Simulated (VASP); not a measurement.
# A slab model of TaC(111), strained, part 2 of 3

Aim: model TaC(111), strained by a slab and find how far its highest filled level lies below the vacuum.

VASP 6.6.1; PBE with D3(BJ); plane waves and PAW (Ta, C).

So far. Step 2 (Surface relaxation): The run ended after 10 ionic steps, 0.294 eV below its first step, once the forces on the free atoms met EDIFFG = -0.03.

## 3. Potential and states of the slab

A static run writes the electrostatic potential without exchange and correlation (LVHAR), which is flat in the vacuum and gives the level to count from. The dipole correction cancels the field that unlike faces would set up across the vacuum.

The input, INCAR:

```
SYSTEM = Ta4C3
PREC = Normal
ENCUT = 400
EDIFF = 1E-06
NELM = 120
ISMEAR = -1
SIGMA = 0.1
LREAL = .FALSE.
ALGO = Fast
GGA = PE
IVDW = 12
NBANDS = 34
LASPH = .TRUE.
LORBIT = 11
LWAVE = .FALSE.
LCHARG = .TRUE.
IDIPOL = 3
LDIPOL = .TRUE.
DIPOL = 0.5 0.5 0.5
LVHAR = .TRUE.
LVACPOTAV = .TRUE.
LELF = .TRUE.
NEDOS = 1500
```

The input, POSCAR:

```
Ta4C3
1.0
    3.1300000000      0.0000000000      0.0000000000
   -1.5650000000      2.7106595138      0.0000000000
    0.0000000000      0.0000000000     25.7716977899
Ta C
4 3
Direct
    0.6666666700      0.3333333300      0.3531759146
    0.3333333300      0.6666666700      0.4486852294
    0.0000000000      0.0000000000      0.5513147706
    0.6666666700      0.3333333300      0.6468240854
    0.0000000000      0.0000000000      0.3983967066
    0.6666666700      0.3333333300      0.5000000000
    0.3333333300      0.6666666700      0.6016032934
```

The input, KPOINTS:

```
Automatic mesh
0
Gamma
12 12 1
0 0 0
```

The input, KPOINTS_OPT:

```
Line mode
14
Line-mode
Reciprocal
  0.00000000   0.00000000   0.00000000 GAMMA
  0.50000000   0.00000000   0.00000000 M

  0.50000000   0.00000000   0.00000000 M
  0.33333333   0.33333333   0.00000000 K

  0.33333333   0.33333333   0.00000000 K
  0.00000000   0.00000000   0.00000000 GAMMA
```

Potentials, in the order of the species: Ta and C (PBE family, release 64).

On the command line:

```bash
$ mpirun -np 2 vasp_std
```

Log:

```text
[banner, memory and clock lines left out]
running    2 mpi-ranks, on    1 nodes
 distrk:  each k-point on    2 cores,    1 groups
 distr:  one band on    1 cores,    2 groups

 POSCAR found type information on POSCAR TaC
 POSCAR found :  2 types and       7 ions
 LDA part: xc-table for (Slater+PW92), standard interpolation
 POSCAR, INCAR and KPOINTS ok, starting setup
 FFT: planning ... GRIDC
 FFT: planning ... GRID_SOFT
 FFT: planning ... GRID
 WAVECAR not read
 entering main loop
       N       E                     dE             d eps       ncg     rms          rms(c)
DAV:   1     0.114731926568E+03    0.11473E+03   -0.10302E+04  1292   0.606E+02
DAV:   2    -0.712698957584E+02   -0.18600E+03   -0.17113E+03  1802   0.157E+02
DAV:   3    -0.886823075201E+02   -0.17412E+02   -0.16725E+02  1660   0.474E+01
DAV:   4    -0.893375132694E+02   -0.65521E+00   -0.64858E+00  1832   0.101E+01
DAV:   5    -0.893595673436E+02   -0.22054E-01   -0.22024E-01  1840   0.174E+00    0.450E+01
RMM:   6    -0.792066122519E+02    0.10153E+02   -0.29066E+01  1500   0.158E+01    0.177E+01
RMM:   7    -0.832546459652E+02   -0.40480E+01   -0.75093E+00  1466   0.868E+00    0.124E+01
RMM:   8    -0.777172334744E+02    0.55374E+01   -0.39255E+00  1511   0.581E+00    0.618E+00
RMM:   9    -0.767602512404E+02    0.95698E+00   -0.42607E-01  1483   0.235E+00    0.830E-01
RMM:  10    -0.767447793777E+02    0.15472E-01   -0.10896E-01  1748   0.103E+00    0.498E-01
RMM:  11    -0.767450676195E+02   -0.28824E-03   -0.19006E-02  1743   0.475E-01    0.212E-01
RMM:  12    -0.767447164311E+02    0.35119E-03   -0.75107E-03  1819   0.269E-01    0.107E-01
RMM:  13    -0.767450120209E+02   -0.29559E-03   -0.13038E-03  1892   0.112E-01    0.780E-02
RMM:  14    -0.767450203506E+02   -0.83297E-05   -0.21679E-04  1622   0.468E-02    0.464E-02
RMM:  15    -0.767451122804E+02   -0.91930E-04   -0.67821E-05  1753   0.253E-02    0.103E-02
RMM:  16    -0.767452852096E+02   -0.17293E-03   -0.38025E-05  1735   0.145E-02    0.136E-02
RMM:  17    -0.767454102403E+02   -0.12503E-03   -0.23662E-05  1612   0.938E-03    0.395E-03
RMM:  18    -0.767454401266E+02   -0.29886E-04   -0.58762E-06  1467   0.504E-03    0.406E-03
RMM:  19    -0.767454586697E+02   -0.18543E-04   -0.31847E-06  1387   0.453E-03    0.286E-03
RMM:  20    -0.767454633474E+02   -0.46776E-05   -0.72546E-07  1238   0.224E-03    0.136E-03
RMM:  21    -0.767454676028E+02   -0.42554E-05   -0.39096E-07  1113   0.134E-03    0.121E-03
RMM:  22    -0.767454694615E+02   -0.18587E-05   -0.15025E-07   922   0.102E-03    0.601E-04
RMM:  23    -0.767454720145E+02   -0.25529E-05   -0.62420E-08   740   0.771E-04    0.746E-04
RMM:  24    -0.767454726037E+02   -0.58923E-06   -0.18558E-08   611   0.636E-04
|                                                                             |
|           W    W    AA    RRRRR   N    N  II  N    N   GGGG   !!!           |
|           W    W   A  A   R    R  NN   N  II  NN   N  G    G  !!!           |
|           W    W  A    A  R    R  N N  N  II  N N  N  G       !!!           |
|           W WW W  AAAAAA  RRRRR   N  N N  II  N  N N  G  GGG   !            |
|           WW  WW  A    A  R   R   N   NN  II  N   NN  G    G                |
|           W    W  A    A  R    R  N    N  II  N    N   GGGG   !!!           |
|                                                                             |
|     Did not find any points to average over, which means that no vacuum     |
|     field-free region was found. Please increase the size of  your cell     |
|     in the dimension of the dipole correction to obtain accurate            |
|     workfunction values.                                                    |
|                                                                             |

   1 F= -.79370523E+02 E0= -.79325536E+02  d E =-.899739E-01
 Start KPOINTS_OPT (optional k-point list driver)
k-point batch [1-19\42]
       N       E                     dE             ncg
DAV:   1     0.300853234820E+03   -0.11697E+05     1308
DAV:   2    -0.277505141148E+04   -0.30759E+04     1752
DAV:   3    -0.306126639363E+04   -0.28621E+03     1680
DAV:   4    -0.307070763009E+04   -0.94412E+01     1744
DAV:   5    -0.307114220853E+04   -0.43458E+00     1896
DAV:   6    -0.307115687751E+04   -0.14669E-01     1870
DAV:   7    -0.307115726184E+04   -0.38433E-03     1944
DAV:   8    -0.307115727342E+04   -0.11575E-04     1680
DAV:   9    -0.307115727388E+04   -0.46773E-06     1368
[...]
k-point batch [39-42\42]
       N       E                     dE             ncg
DAV:   1     0.135697533962E+05   -0.90691E+02      272
DAV:   2     0.129362035040E+05   -0.63355E+03      318
DAV:   3     0.128702164229E+05   -0.65987E+02      368
DAV:   4     0.128672165208E+05   -0.29999E+01      390
DAV:   5     0.128670936509E+05   -0.12287E+00      366
DAV:   6     0.128670857406E+05   -0.79102E-02      448
DAV:   7     0.128670856971E+05   -0.43588E-04      400
DAV:   8     0.128670856956E+05   -0.14934E-05      392
DAV:   9     0.128670856955E+05   -0.41116E-07      272
```

Wall time 54 s (2 MPI ranks of AMD EPYC 9R14 (Zen 4), shared host); peak memory 0.41 GiB.

OUTCAR, selected parts (step 3):

```text
 Found     19 irreducible k-points:

   k-points           NKPTS =     19   k-points in BZ     NKDIM =     19   number of bands    NBANDS=     34

   NELECT =      32.0000    total number of electrons

 E-fermi :   0.2433

 k-point     1 :       0.0000    0.0000    0.0000
  band No.  band energies     occupation
    ...
     13      -1.1326      2.00000
     14      -0.5257      1.99909
     15      -0.5257      1.99909
     16      -0.4854      1.99863
     17      -0.3752      1.99589
     18       0.6097      0.04998
     19       0.6097      0.04997
     20       1.3694      0.00003
     21       1.4055      0.00002
     22       1.4055      0.00002
    ...

 k-point     2 :       0.0833    0.0000    0.0000
  band No.  band energies     occupation
    ...
     13      -1.1647      2.00000
     14      -0.7848      1.99993
     15      -0.5090      1.99892
     16      -0.3144      1.99246
     17      -0.2361      1.98358
     18       0.4630      0.19999
     19       0.6395      0.03735
     20       0.9363      0.00195
     21       1.5510      0.00000
     22       2.0440      0.00000
    ...

 Edisp (eV)   -2.62505

  Total      -4.12313    -4.12313    -0.51796     0.00000     0.00000     0.00000
  in kB     -30.21170   -30.21170    -3.79530     0.00000     0.00000     0.00000
  external pressure =      -21.41 kB  Pullay stress =        0.00 kB

 POSITION                                       TOTAL-FORCE (eV/Angst)
 -----------------------------------------------------------------------------------
      1.56500      0.90355      9.10194         0.000000      0.000000      0.004092
     -0.00000      1.80711     11.56338        -0.000000      0.000000      0.001144
      0.00000      0.00000     14.20832         0.000000      0.000000     -0.001144
      1.56500      0.90355     16.66975         0.000000      0.000000     -0.004092
      0.00000      0.00000     10.26736        -0.000000      0.000000     -0.000454
      1.56500      0.90355     12.88585        -0.000000      0.000000      0.000000
     -0.00000      1.80711     15.50434         0.000000      0.000000      0.000454
 -----------------------------------------------------------------------------------
    total drift:                                0.000000      0.000000     -0.000237

  FREE ENERGIE OF THE ION-ELECTRON SYSTEM (eV)
  ---------------------------------------------------
  free  energy   TOTEN  =       -79.3705226393 eV

  energy  without entropy=      -79.2805486895  energy(sigma->0) =      -79.32553566

 vacuum level on the upper side and lower side of the slab         4.930         4.930

[... 9 parts as in an earlier step ...]

[... 6 further parts left out ...]
```

Numbers from this step:

```
electronic cycles                          : 24
Fermi energy                               : 0.2433 eV
DOS at the Fermi level                     : 2.739 states/eV/cell
vacuum levels                              : 4.955, 4.955 eV
work functions of the upper and lower face : 4.712, 4.712 eV
```

The electronic bands at the labelled points (eV, zero at the Fermi level; # counts the bands kept):

| point | #10 | #11 | #12 | #13 | #14 | #15 | #16 | #17 |
| --- | --- | --- | --- | --- | --- | --- | --- | --- |
| Γ | -1.38 | -0.77 | -0.77 | -0.73 | -0.62 | 0.37 | 0.37 | 1.13 |
| 0.54 of the way | -2.84 | -1.14 | -1.02 | -0.64 | 0.81 | 1.04 | 1.13 | 1.56 |
| M | -2.49 | -0.96 | 0.08 | 0.12 | 1.32 | 2.40 | 2.47 | 2.81 |
| 0.46 of the way | -2.00 | -0.95 | -0.12 | -0.07 | 1.49 | 2.02 | 2.02 | 2.64 |
| K | -0.79 | -0.79 | -0.33 | -0.33 | 1.05 | 1.91 | 1.91 | 1.99 |
| 0.46 of the way | -1.59 | -1.52 | -0.83 | -0.75 | 0.55 | 0.71 | 1.12 | 2.13 |
| Γ | -1.38 | -0.77 | -0.77 | -0.73 | -0.62 | 0.37 | 0.37 | 1.13 |

Of the projections kept (Ta, C), the largest for each band there; the rest of the weight can lie on other orbitals:

| point | #10 | #11 | #12 | #13 | #14 | #15 | #16 | #17 |
| --- | --- | --- | --- | --- | --- | --- | --- | --- |
| Γ | Ta 0.97 | Ta 1.00 | Ta 1.00 | Ta 0.92 | Ta 0.96 | Ta 0.96 | Ta 0.96 | Ta 0.65 |
| M | Ta 0.54 | Ta 0.69 | Ta 0.98 | Ta 0.98 | Ta 0.84 | Ta 0.89 | Ta 0.92 | Ta 0.86 |
| K | Ta 0.98 | Ta 0.98 | Ta 0.97 | Ta 0.97 | Ta 0.80 | Ta 0.88 | Ta 0.88 | Ta 0.86 |
| Γ | Ta 0.97 | Ta 1.00 | Ta 1.00 | Ta 0.92 | Ta 0.96 | Ta 0.96 | Ta 0.96 | Ta 0.65 |

The density of states has structure finer than the step of the table below, so its rows give means over 0.5 eV, whole bins alone (the curve runs from -12.0 to 7.90 eV). Peaks (eV: height): total -4.71: 9.44, -0.97: 6.26, 3.97: 7.67, 6.63: 5.31; Ta s -6.51: 0.678, -5.64: 0.509, -1.04: 0.264, 5.90: 0.627; Ta p -11.58: 0.639, -4.71: 1.37, -0.97: 0.524, 6.70: 0.462; Ta d -4.71: 4.56, -0.97: 3.67, 1.30: 3.54, 3.97: 5.79; C s -11.58: 2.00, 7.37: 0.308.

Means over bins of 0.067 eV. Table of density of states by energy, zero at the Fermi level; means over each step; values in states/eV/cell:

| energy (eV) | total | Ta s | Ta p | Ta d | C s | C p |
| --- | --- | --- | --- | --- | --- | --- |
| -11.5 | 3.82 | 0.248 | 0.541 | 0.891 | 1.64 | 0.0110 |
| -11.0 | 1.37 | 0.0635 | 0.241 | 0.245 | 0.605 | 0.00509 |
| -10.5 | 0.193 | 0.00587 | 0.0401 | 0.0275 | 0.0878 | 5.5e-4 |
| -10.0 | 0.00196 | 2.9e-5 | 3.6e-4 | 1.5e-4 | 9.0e-4 | 0 |
| -9.5 | 0 | 0 | 0 | 0 | 0 | 0 |
| -9.0 | 4.5e-5 | 1.5e-5 | 0 | 0 | 0 | 0 |
| -8.5 | 0.0201 | 0.00656 | 5.1e-4 | 0.00642 | 1.3e-4 | 0.00352 |
| -8.0 | 0.503 | 0.158 | 0.0173 | 0.164 | 0.00529 | 0.0886 |
| -7.5 | 1.03 | 0.290 | 0.0521 | 0.343 | 0.0157 | 0.188 |
| -7.0 | 1.81 | 0.437 | 0.127 | 0.626 | 0.0287 | 0.356 |
| -6.5 | 3.00 | 0.639 | 0.281 | 1.04 | 0.0473 | 0.619 |
| -6.0 | 2.32 | 0.413 | 0.218 | 0.838 | 0.0422 | 0.489 |
| -5.5 | 3.64 | 0.453 | 0.549 | 1.32 | 0.0269 | 0.824 |
| -5.0 | 6.39 | 0.210 | 0.902 | 2.96 | 0.0302 | 1.60 |
| -4.5 | 8.44 | 0.0836 | 1.10 | 4.14 | 0.0233 | 2.16 |
| -4.0 | 5.51 | 0.0744 | 0.596 | 2.87 | 0.0140 | 1.27 |
| -3.5 | 1.94 | 0.0332 | 0.174 | 1.05 | 0.0119 | 0.389 |
| -3.0 | 1.07 | 0.0146 | 0.0883 | 0.533 | 0.00610 | 0.255 |
| -2.5 | 1.55 | 0.0209 | 0.133 | 0.756 | 0.00372 | 0.379 |
| -2.0 | 1.47 | 0.0502 | 0.0702 | 0.941 | 0.00584 | 0.170 |
| -1.5 | 1.80 | 0.0898 | 0.120 | 1.13 | 0.0106 | 0.0938 |
| -1.0 | 5.37 | 0.230 | 0.444 | 3.16 | 0.0181 | 0.361 |
| -0.5 | 4.58 | 0.134 | 0.467 | 2.76 | 0.00868 | 0.183 |
| 0.0 | 2.73 | 0.0425 | 0.370 | 1.59 | 0.00798 | 0.0622 |
| 0.5 | 2.00 | 0.0268 | 0.0853 | 1.39 | 0.00575 | 0.0949 |
| 1.0 | 3.73 | 0.0539 | 0.159 | 2.50 | 0.0198 | 0.265 |
| 1.5 | 4.14 | 0.0618 | 0.177 | 2.85 | 0.0197 | 0.306 |
| 2.0 | 5.33 | 0.114 | 0.216 | 3.67 | 0.0300 | 0.371 |
| 2.5 | 6.00 | 0.116 | 0.175 | 4.46 | 0.0358 | 0.377 |
| 3.0 | 6.36 | 0.143 | 0.142 | 4.86 | 0.0410 | 0.455 |
| 3.5 | 6.72 | 0.200 | 0.146 | 5.11 | 0.0354 | 0.569 |
| 4.0 | 6.97 | 0.205 | 0.174 | 5.19 | 0.0425 | 0.612 |
| 4.5 | 3.06 | 0.0906 | 0.0915 | 1.79 | 0.0456 | 0.242 |
| 5.0 | 3.71 | 0.208 | 0.149 | 1.91 | 0.0732 | 0.288 |
| 5.5 | 3.30 | 0.371 | 0.130 | 1.32 | 0.0822 | 0.159 |
| 6.0 | 4.51 | 0.590 | 0.242 | 1.76 | 0.121 | 0.222 |
| 6.5 | 5.15 | 0.417 | 0.381 | 2.06 | 0.172 | 0.338 |
| 7.0 | 3.93 | 0.219 | 0.393 | 1.61 | 0.193 | 0.299 |
| 7.5 | 3.39 | 0.228 | 0.323 | 1.28 | 0.243 | 0.226 |

The planar average of the electrostatic potential oscillates, so the rows of the table below give means over windows of 1 Å about each position, cut where the curve ends. Its maxima inside the range that stand out by 2 % of the span (Å: eV): 9.6: -8.18, 10.8: -7.41, 12.3: -6.89, 12.9: -7.52, 13.5: -6.89, 14.9: -7.41, 16.2: -8.18. Its minima: 9.2: -9.41, 10.0: -9.43, 11.6: -10.3, 12.6: -8.04, 13.2: -8.04, 14.2: -10.3, 15.7: -9.43, 16.6: -9.41.

Zero at the Fermi level. Table of planar average of the electrostatic potential by height; means over each step:

height (Å), planar average of the electrostatic potential (eV) and a bar from the least value:
```
        0        4.7 ##############################
        1        4.7 ##############################
        2        4.7 ##############################
        3        4.7 ##############################
        4        4.7 ##############################
        5        4.7 ##############################
        6        4.7 ##############################
        7        4.1 #############################
        8       -0.5 ###################
        9       -8.4 ##
       10       -8.8 #
       11       -8.6 #
       12       -8.5 #
       13       -7.7 ###
       14       -9.1 
       15       -8.3 ##
       16       -8.8 #
       17       -7.3 ####
       18        1.3 #######################
       19        4.3 #############################
       20        4.7 ##############################
       21        4.7 ##############################
       22        4.7 ##############################
       23        4.7 ##############################
       24        4.7 ##############################
       25        4.7 ##############################
```

Density of states in the PAW spheres, an atom over height of the layer and energy from the Fermi level.

Ten even steps from '0' (0.02 states/eV) to '9' (1.78 states/eV), each cell a mean:
```
2010102
4010104
6010106
8020208
6020206
1010101
1010101
1010101
0011100
0000000
1011101
3141413
5372735
5493945
3262623
2131312
1120211
1120211
2130312
0020200
0010100
0000000
```
Columns: height of the layer (Å) from 9.1 to 16.7; rows upwards: energy from the Fermi level (eV) from -7.9 to 0.5.

Valence density in the ca plane at fractional y = 0.333, with atoms of Ta and C within 0.2 Å of it. It is the smooth field of the valence electrons, not physical close to the nuclei.

Ten even steps from '0' (0.0 e/Å³) to '9' (1.6 e/Å³), each cell a mean:
```
00000000000000000011222221111345421111222221
00000000000000000012222111112589842111112222
00000000000000000012211111112699942111111232
00000000000000000012222111112489731111122222
00000000000000000011222221111234321112222221
00000000000000000001112332211111111222322111
00000000000000000001112333221111111223332111
00000000000000000001112232211122211122322111
```
Columns run along c (16.0 Å, from fractional 0.07 to 0.69 of the cell), rows up along a (3.1 Å). Atoms in or near the plane, at fractional coordinates: Ta at (0.35, 0.67), Ta at (0.65, 0.67), C at (0.50, 0.67).

ELF in the ca plane at fractional y = 0.333, with atoms of Ta and C within 0.2 Å of it. It is the smooth field of the valence electrons, not physical close to the nuclei.

Ten even steps from '0' (0.00) to '9' (0.77), each cell a mean:
```
00000000000010112221113565324899963235542012
00000000000000000000000234337985996334210000
00000000000001000000000123348941797333200000
00000000000000000000001234337987995334310000
00000000000000122222113565324799963235642112
00000000000111245664336886311356421246874335
00000000000011356776557886311133211247886457
00000000000014245554335785322366531246874234
```
Columns run along c (16.0 Å, from fractional 0.07 to 0.69 of the cell), rows up along a (3.1 Å). Atoms in or near the plane, at fractional coordinates: Ta at (0.35, 0.67), Ta at (0.65, 0.67), C at (0.50, 0.67).

Electrostatic potential energy in the ca plane at fractional y = 0.333, with atoms of Ta and C within 0.2 Å of it. With pseudopotentials it is smooth inside the atoms' cores, unlike the true potential.

Values in eV, 5 rows by 16 columns, each cell a mean:
```
  5   5   5   5   5   4  -5 -19  -9  -2  -5 -14  -4  -2 -12 -18
  5   5   5   5   5   3 -10 -26 -14   0  -8 -24  -2  -1 -19 -25
  5   5   5   5   5   4  -5 -19  -9  -2  -5 -15  -4  -2 -13 -18
  5   5   5   5   5   5   2  -4  -3  -8  -9  -2 -11  -6  -3  -4
  5   5   5   5   5   5   2  -4  -3  -8  -9  -2 -11  -7  -3  -3
```
Columns run along c (16.0 Å, from fractional 0.07 to 0.69 of the cell; values clipped at the 3rd and 97th percentile), rows up along a (3.1 Å). Atoms in or near the plane, at fractional coordinates: Ta at (0.35, 0.67), Ta at (0.65, 0.67), C at (0.50, 0.67).

The map of layer states is cut here 0.5 eV above the Fermi level, so it leaves out the states above that.

The vacuum level lies 4.71 eV above the Fermi level at the upper face; both faces agree, as the slab has next to no dipole.

The program found no field-free point at its default tolerance, and its printed vacuum level lies off the flat part of the planar average, by -0.03 eV at the upper face; the levels here are read from the flat part.

On this mesh the fine structure of the density of states is sampling noise, and high empty states may be cut by the number of bands.

(Part 2 of 3 ends here.)

[Lines on the potential files, build, host, timing and source positions are cut from VASP's logs without a mark.]

[Logs are printed without paths, hosts, clocks, repeated set-up lines and the standing remarks that a program may print on its own settings, such as how far it seeks lower states.]

[Hosts, paths, dates, database ids (printed as entryN), source tags and the programs' standing remarks are cut or masked in the printed files.]

[Runs that stopped without an error message from VASP are left out.]

[In band tables of VASP the shares of atoms and orbitals are scaled to a sum of 1 inside the atoms' spheres.]
